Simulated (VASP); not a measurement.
# VASP inputs for LiTlSe2 (I-III-VI2 ordering on zincblende lattice)

INCAR

```
ISMEAR = -1
SIGMA = 0.02
GGA = PE
LASPH = .TRUE.
EDIFF = 1E-7
ISIF = 2
LREAL = .FALSE.
LWAVE = .FALSE.
NSW = 0
IBRION = -1
PREC = Accurate
LCHARG = .FALSE.
ENCUT = 520
NBANDS = 22
NELM = 120
```

KPOINTS

```
KPOINTS created by Atomic Simulation Environment
0
Gamma
8 8 8
0 0 0
```

KPOINTS_OPT

```
special points
11
Reciprocal
0.0000000000 0.0000000000 0.0000000000 1
0.5000000000 0.0000000000 0.0000000000 1
0.5000000000 0.1875804269 -0.1875804269 1
0.8124195731 0.5000000000 0.1875804269 1
0.5000000000 0.5000000000 0.5000000000 1
0.3437902135 0.0000000000 -0.3437902135 1
0.6562097865 0.3437902135 0.0000000000 1
0.5000000000 0.5000000000 0.0000000000 1
0.6562097865 0.6562097865 0.1875804269 1
0.8124195731 0.3437902135 0.3437902135 1
0.0500000000 0.0500000000 0.0500000000 1
```

POSCAR

```
Li Tl Se
 1.0000000000000000
     2.1308925933103842    1.2302714123453804    6.9460713511262009
    -2.1308925933103842    1.2302714123453804    6.9460713511262009
    -0.0000000000000000   -2.4605428247404091    6.9460713511174061
 Li  Tl  Se
   1   1   2
Cartesian
  2.1308925933103842  1.2302714123448302  7.1770696035495787
 -0.0000000000000000 -0.0000000000242906 10.1953007006447471
 -0.0000000000000001 -0.0000000000182278  7.6506298367831223
  0.0000000000000001 -0.0000000000438150 18.3899458014620940
```

VASP ran with the recommended PBE PAW datasets (28 valence electrons in the cell).

Q: Estimate the main results of this run.

A: gap between bands v and c 0.00 eV; least direct gap 0.00 eV; pressure 1.3 GPa; largest force 0.25 eV/Å.

Band v is the last that the valence electrons fill when counted band by band, and c is the next. Levels in eV from the top of v:

```json
{"point": "Γ", "v−1": "-0.29", "v": "0.00", "c": "0.00", "c+1": "4.29"}
{"point": "L", "v−1": "-1.87", "v": "-0.71", "c": "1.98", "c+1": "3.83"}
{"point": "B1", "v−1": "-1.36", "v": "-0.99", "c": "1.89", "c+1": "3.77"}
{"point": "B", "v−1": "-1.36", "v": "-0.99", "c": "1.89", "c+1": "3.77"}
{"point": "Z", "v−1": "-0.16", "v": "-0.16", "c": "0.90", "c+1": "4.52"}
{"point": "X", "v−1": "-1.45", "v": "-0.99", "c": "1.93", "c+1": "3.84"}
{"point": "Q", "v−1": "-1.45", "v": "-0.99", "c": "1.93", "c+1": "3.84"}
{"point": "F", "v−1": "-0.97", "v": "-0.44", "c": "0.79", "c+1": "2.76"}
```

Cost: the PBE single point behind this (4 atoms in its input) took 6.7 min of wall time on one MPI rank of Intel Xeon Platinum 8488C. Launch command: `mpirun -np 1 vasp_std`. The host was shared with other jobs.
